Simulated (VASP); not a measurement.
OSZICAR of a VASP run on YN (rock salt):

File OSZICAR:
```
       N       E                     dE             d eps       ncg     rms          rms(c)
DAV:   1     0.575252502657E+02    0.57525E+02   -0.85834E+03  1392   0.137E+03
DAV:   2    -0.355897683707E+02   -0.93115E+02   -0.86379E+02  1760   0.308E+02
DAV:   3    -0.414780875196E+02   -0.58883E+01   -0.58245E+01  2352   0.624E+01
DAV:   4    -0.417180822612E+02   -0.23999E+00   -0.23965E+00  1736   0.966E+00
DAV:   5    -0.417217110313E+02   -0.36288E-02   -0.36281E-02  1856   0.108E+00    0.330E+01
DAV:   6    -0.329922306024E+02    0.87295E+01   -0.11216E+01  1696   0.298E+01    0.303E+01
DAV:   7    -0.334857751128E+02   -0.49354E+00   -0.13097E+00  1848   0.915E+00    0.217E+01
DAV:   8    -0.329678752700E+02    0.51790E+00   -0.65736E-01  1608   0.101E+01    0.596E+00
DAV:   9    -0.334199746278E+02   -0.45210E+00   -0.45776E-01  1408   0.905E+00    0.372E+00
DAV:  10    -0.334936223361E+02   -0.73648E-01   -0.24492E-01  1904   0.369E+00    0.616E-01
DAV:  11    -0.334873881066E+02    0.62342E-02   -0.99343E-03  1632   0.845E-01    0.563E-01
DAV:  12    -0.334865568742E+02    0.83123E-03   -0.44334E-03  1872   0.484E-01    0.138E-01
DAV:  13    -0.334857047705E+02    0.85210E-03   -0.36004E-03  1832   0.653E-01    0.187E-01
DAV:  14    -0.334867560536E+02   -0.10513E-02   -0.65287E-04  1776   0.255E-01    0.436E-02
DAV:  15    -0.334868725503E+02   -0.11650E-03   -0.12806E-04  1880   0.771E-02    0.505E-02
DAV:  16    -0.334869503883E+02   -0.77838E-04   -0.14764E-04  2296   0.118E-01    0.136E-02
DAV:  17    -0.334869447492E+02    0.56390E-05   -0.13259E-05  2168   0.382E-02    0.125E-02
DAV:  18    -0.334869418650E+02    0.28842E-05   -0.25371E-06  1472   0.131E-02    0.431E-03
DAV:  19    -0.334869407373E+02    0.11277E-05   -0.39661E-07   888   0.664E-03    0.334E-03
DAV:  20    -0.334869422083E+02   -0.14709E-05   -0.21401E-07   832   0.448E-03    0.246E-03
DAV:  21    -0.334869424285E+02   -0.22020E-06   -0.21313E-07   808   0.373E-03
   1 F= -.33486942E+02 E0= -.33486942E+02  d E =-.154441E-12  mag=    -0.0000    -0.0000    -0.0000
       N       E                     dE             ncg
       N       E                     dE             ncg
```

Task: Which electronic solver shows in the log?

Result: It is blocked Davidson (ALGO = Normal, or the opening steps of other solvers). The INCAR had ALGO = Normal.

Task: How was spin treated?

Result: With non-collinear spinors: mag has three components.

Task: Can the final energy be trusted as converged?

Result: Self-consistency was reached. It stopped with EDIFF = 1E-6, NELM = 100 (r2SCAN meta-GGA with spin-orbit coupling, plane waves, VASP's PBE PAW potentials (set 64)).

The compound is YN in the rock salt structure. It was relaxed first.
